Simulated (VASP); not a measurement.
```yaml
crystal:
  lattice:
    - [2.95881, 0.00000, 0.00000]
    - [-1.47941, 2.56240, 0.00000]
    - [0.00000, 0.00000, 14.89671]
  atoms:
    - { symbol: Ir, position: [0.66667, 0.33333, 0.50000] }
    - { symbol: O, position: [0.33333, 0.66667, 0.42061] }
    - { symbol: O, position: [0.33333, 0.66667, 0.57939] }
```

The numbers are results of PBEsol GGA, VASP's PBE PAW potentials (set 64) (plane waves; VASP 6.6.1), not measurements. Numerical set-up: 520 eV cut-off, 13×13×1 Γ-centred mesh, tetrahedra with Blöchl corrections, potentials Ir O.

The cell holds a wide vacuum, so values per volume refer to the whole cell. The cores are frozen, which limits the accuracy of field gradients.

Question: Give the principal components of the electric field gradient (V/Å²) and the asymmetry η at each nucleus.

Answer: 
```
atom    Vxx    Vyy    Vzz     η
----  -----  -----  -----  ----
Ir1   -87.5  -87.5  174.9  0.00
O2     13.7   13.7  -27.4  0.00
O3     13.7   13.7  -27.4  0.00
```

The cell is a sheet with vacuum, built from a generated structure.
